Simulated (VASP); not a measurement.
Here is the system:

```cif
data_Li
_chemical_formula_sum 'Li1'
_space_group_name_H-M_alt 'P 1'
_space_group_IT_number 1
_cell_length_a 2.96742
_cell_length_b 2.96742
_cell_length_c 2.96742
_cell_angle_alpha 109.471
_cell_angle_beta 109.471
_cell_angle_gamma 109.471
loop_
_space_group_symop_operation_xyz
  'x, y, z'
loop_
_atom_site_label
_atom_site_type_symbol
_atom_site_fract_x
_atom_site_fract_y
_atom_site_fract_z
_atom_site_occupancy
Li1 Li 0.00000 0.00000 0.00000 1
```

All values below come from PBEsol GGA, VASP's PBE PAW potentials (set 64) (plane waves; VASP). Numerical set-up: 600 eV cut-off, 14×14×14 Γ-centred mesh, first-order Methfessel-Paxton smearing of 0.10 eV, potentials Li_sv.

Each relaxation starts from this cell; other phases were not tried.

Task: The cell is relaxed at 5 GPa. What happens?

Result: The volume per atom goes from 20.11 to 15.76 Å³ (-21.6 %), and the conventional two-atom cubic cell (the cell above is the primitive one) becomes a = b = c = 3.159 Å, α = β = γ = 90.00°, space group Im-3m.

Task: The cell is relaxed at 20 GPa. What happens?

Result: The volume per atom goes from 20.11 to 11.47 Å³ (-43.0 %), and the conventional two-atom cubic cell becomes a = 2.841 Å, b = 2.841 Å, c = 2.841 Å, α = 90.00°, β = 90.00°, γ = 90.00°, space group Im-3m.

Failed runs are left out, and for metals the shear rows, which the mesh's noise covers.

The compound is Li in the bcc structure.
